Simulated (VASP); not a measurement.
RuF2: single point with PBEsol+U

The system is RuF2.

```
Ru F
1.0
     1.47662    0.85253    4.46437
    -1.47662    0.85253    4.46437
     0.00000   -1.70505    4.46437
Ru F
1 2
Direct
  0.00000 0.00000 0.00000
  0.25200 0.25200 0.25200
  0.74800 0.74800 0.74800
```

The cell was built by a generator and needn't be a form met in nature.

```yaml
Program: VASP 6.6.1
Task: single point
Functional: PBEsol
Potentials_or_basis: VASP PAW PBE potentials, release 64 (Ru_pv, F)
Cutoff: 520 eV
k_mesh: 7 × 7 × 7
Occupations: gaussian, width 0.05 eV
Spin: collinear spin, ferromagnetic start
Starting_moments: "[1.0, 0.0, 0.0] μB"
Hubbard_terms: Ru d U = 8 eV
```

| Item | Value |
| --- | --- |
| Pressure | 32.9 GPa |
| Largest force | 1.858 eV/Å |
| Band gap on the k mesh | 4.67 eV, indirect (least direct gap 4.72 eV) |
| Net moment | 0.00 μB per cell |
| Valence electrons inside the program's atomic spheres | Ru 12.64; F 6.13 |

Forces on the atoms (eV/Å):
```
Ru   0.000  0.000  0.000
F    0.000  0.000 -1.858
F    0.000  0.000  1.858
```

Stress tensor (GPa, compression positive):
```
38.74  0.00  0.00
 0.00 38.74  0.00
 0.00  0.00 21.33
```

Levels at points of the mesh, in eV from the valence-band top:
Spin up:
```
           k point  band 12  band 13  band 14  band 15  band 16  band 17
(0.00, 0.00, 0.00)    -1.36    -1.36    -0.05     4.67     6.41     6.41
```
Spin down:
```csv
k point,band 10,band 11,band 12,band 13,band 14,band 15,band 16,band 17,band 18,band 19
"(0.00, 0.00, 0.00)",-3.57,-3.14,-1.36,-1.36,-0.05,4.67,6.41,6.41,10.17,14.45
```

Eigenvalues of the final occupation matrices:
| site | spin | trace | eigenvalues |
| --- | --- | --- | --- |
| site 1 d | 1 | 3.12 | 0.17 0.17 0.93 0.93 0.93 |
| site 1 d | 2 | 3.12 | 0.17 0.17 0.93 0.93 0.93 |

Wall time 90 s on 1 thread of AMD EPYC 9R45 96-Core Processor (Zen 5), on a shared host, peak memory 0.23 GiB.

Caveat: the pressure on the cell as given is tens of GPa; the PAW data sets were made with another functional, which shifts forces and pressure a little; an odd mesh through Γ misses points on the zone boundary, where band edges often lie.
